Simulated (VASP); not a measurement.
Input:

```
CELL_PARAMETERS angstrom
      8.48696     0.00000     0.00000
      0.00000     8.48696     0.00000
      0.00000     0.00000     8.48696
ATOMIC_POSITIONS crystal
  Mg 0.50000 0.00000 0.00000
  Mg 0.75000 0.25000 0.00000
  Mg 0.75000 0.00000 0.25000
  Mg 0.00000 0.00000 0.00000
  Mg 0.25000 0.25000 0.00000
  Mg 0.50000 0.50000 0.00000
  Mg 0.75000 0.75000 0.00000
  Mg 0.25000 0.00000 0.25000
  Mg 0.49711 0.24489 0.25507
  Mg 0.74871 0.49856 0.25180
  Mg 0.50000 0.00000 0.50000
  Mg 0.75320 0.24777 0.50568
  Mg 0.75000 0.00000 0.75000
  Mg 0.00000 0.50000 0.00000
  Mg 0.25000 0.75000 0.00000
  Mg 0.00000 0.25000 0.25000
  Mg 0.24631 0.50266 0.25139
  Mg 0.50100 0.75124 0.24771
  Mg 0.00000 0.00000 0.50000
  Mg 0.25472 0.24905 0.50062
  Mg 0.74457 0.74800 0.49922
  Mg 0.25000 0.00000 0.75000
  Mg 0.50219 0.24502 0.75007
  Mg 0.74633 0.50428 0.74944
  Mg 0.00000 0.75000 0.25000
  Mg 0.00000 0.50000 0.50000
  Mg 0.25219 0.75472 0.49795
  Mg 0.00000 0.25000 0.75000
  Mg 0.25534 0.49629 0.75542
  Mg 0.50423 0.74885 0.75515
  Mg 0.00000 0.75000 0.75000
  O  0.75000 0.25000 0.25000
  O  0.00000 0.50000 0.25000
  O  0.00000 0.25000 0.50000
  O  0.25000 0.25000 0.25000
  O  0.49867 0.49805 0.25016
  O  0.75000 0.75000 0.25000
  O  0.00000 0.00000 0.25000
  O  0.49496 0.24444 0.49587
  O  0.75055 0.50555 0.50472
  O  0.00000 0.75000 0.50000
  O  0.75000 0.25000 0.75000
  O  0.00000 0.50000 0.75000
  O  0.00000 0.25000 0.00000
  O  0.25000 0.75000 0.25000
  O  0.50000 0.00000 0.25000
  O  0.25140 0.49721 0.50208
  O  0.50126 0.75227 0.50048
  O  0.75000 0.00000 0.50000
  O  0.25000 0.25000 0.75000
  O  0.50144 0.50556 0.75197
  O  0.75000 0.75000 0.75000
  O  0.00000 0.00000 0.75000
  O  0.50000 0.25000 0.00000
  O  0.75000 0.50000 0.00000
  O  0.00000 0.75000 0.00000
  O  0.25000 0.00000 0.50000
  O  0.25000 0.75000 0.75000
  O  0.50000 0.00000 0.75000
  O  0.25000 0.50000 0.00000
  O  0.50000 0.75000 0.00000
  O  0.75000 0.00000 0.00000
  O  0.25000 0.00000 0.00000
  Ni 0.49937 0.49673 0.50458
```
Cell charge +2.
Starting moments (μB, in the order of the record's atoms Mg Mg Mg Mg Mg Mg Mg Mg Mg Mg Mg Mg Mg Mg Mg Mg Mg Mg Mg Mg Mg Mg Mg Mg Mg Mg Mg Mg Mg Mg Mg O O O O O O O O O O O O O O O O O O O O O O O O O O O O O): 0.0 0.0 0.0 0.0 0.0 0.0 0.0 0.0 0.0 0.0 0.0 0.0 0.0 0.0 0.0 0.0 0.0 0.0 0.0 0.0 0.0 0.0 0.0 0.0 0.0 0.0 0.0 0.0 0.0 0.0 0.0 0.0 0.0 0.0 0.0 0.0 0.0 0.0 0.0 0.0 0.0 0.0 0.0 0.0 0.0 0.0 0.0 0.0 0.0 0.0 0.0 0.0 0.0 0.0 0.0 0.0 0.0 0.0 0.0 0.0.

The numbers are results of PBE GGA, VASP's PBE PAW potentials (set 64) (plane waves; VASP), not measurements. Settings: PREC = Normal, LREAL = Auto, ISYM = 0, NELECT = 262.0, EDIFF = 1E-5, 400 eV cut-off, 1×1×1 Γ-centred mesh, Gaussian smearing of 0.050 eV, potentials Mg O Ni.

The cell is charged, with a uniform compensating background. The supercell is sampled at Γ alone, which is coarse: total energies, pressure and levels can be off, energies of defects by several tenths of an eV. The moments were started parallel, and other spin orders were not tried in this run.

Problem. The ions are relaxed. Predict the relaxed structure.

Solution. 
```
CELL_PARAMETERS angstrom
      8.48696     0.00000     0.00000
      0.00000     8.48696     0.00000
      0.00000     0.00000     8.48696
ATOMIC_POSITIONS crystal
  Mg 0.50005 0.99985 0.00038
  Mg 0.75096 0.24905 0.00051
  Mg 0.75090 0.99988 0.24945
  Mg 0.00004 0.99994 0.00029
  Mg 0.24913 0.24899 0.00048
  Mg 0.50005 0.49978 0.00084
  Mg 0.75093 0.75075 0.00046
  Mg 0.24903 0.99980 0.24943
  Mg 0.49992 0.24797 0.24885
  Mg 0.75171 0.49983 0.24888
  Mg 0.50008 0.99968 0.50039
  Mg 0.75182 0.24814 0.50056
  Mg 0.75108 0.99989 0.75126
  Mg 0.00003 0.49994 0.00043
  Mg 0.24914 0.75071 0.00044
  Mg 0.99996 0.24905 0.24955
  Mg 0.24817 0.49980 0.24881
  Mg 0.49996 0.75157 0.24867
  Mg 0.00007 0.99991 0.50028
  Mg 0.24837 0.24806 0.50051
  Mg 0.75183 0.75159 0.50043
  Mg 0.24925 0.99988 0.75124
  Mg 0.50018 0.24809 0.75229
  Mg 0.75182 0.49996 0.75227
  Mg 0.99996 0.75075 0.24946
  Mg 0.00019 0.49990 0.50050
  Mg 0.24831 0.75159 0.50039
  Mg 0.00015 0.24911 0.75130
  Mg 0.24848 0.49983 0.75231
  Mg 0.50019 0.75155 0.75228
  Mg 0.00016 0.75082 0.75126
  O  0.74867 0.25119 0.25181
  O  0.99996 0.49987 0.25460
  O  0.00006 0.25401 0.50044
  O  0.25126 0.25111 0.25179
  O  0.49994 0.49975 0.26929
  O  0.74866 0.74856 0.25175
  O  0.99999 0.99992 0.25196
  O  0.50002 0.26862 0.50059
  O  0.73139 0.49987 0.50061
  O  0.00008 0.74581 0.50038
  O  0.74881 0.25126 0.74916
  O  0.00014 0.49997 0.74639
  O  0.00007 0.25164 0.00042
  O  0.25129 0.74848 0.25171
  O  0.49997 0.99978 0.25453
  O  0.26864 0.49979 0.50060
  O  0.50005 0.73102 0.50051
  O  0.74592 0.99989 0.50036
  O  0.25145 0.25119 0.74916
  O  0.50015 0.49986 0.73189
  O  0.74883 0.74858 0.74912
  O  0.00013 0.99993 0.74864
  O  0.50003 0.25393 0.00053
  O  0.74591 0.49990 0.00056
  O  0.00002 0.74823 0.00036
  O  0.25422 0.99981 0.50035
  O  0.25146 0.74856 0.74911
  O  0.50016 0.99986 0.74624
  O  0.25418 0.49983 0.00053
  O  0.50005 0.74571 0.00048
  O  0.74842 0.99988 0.00035
  O  0.25167 0.99988 0.00035
  Ni 0.50000 0.49979 0.50060
```
Cell charge +2. The cell ends with 0.00 μB, on the first 30 sites 0.00 0.00 0.00 0.00 0.00 0.00 0.00 0.00 0.00 0.00 0.00 0.00 0.00 0.00 0.00 0.00 0.00 0.00 0.00 0.00 0.00 0.00 0.00 0.00 0.00 0.00 0.00 0.00 0.00 0.00 μB.

Problem. How much energy does the relaxation gain?

Solution. The energy (σ→0) changes by -22.1 meV/atom, in 13 ionic steps.

The cell is a supercell with a defect, built from MgO (rock salt): Ni_Mg, charge +2.
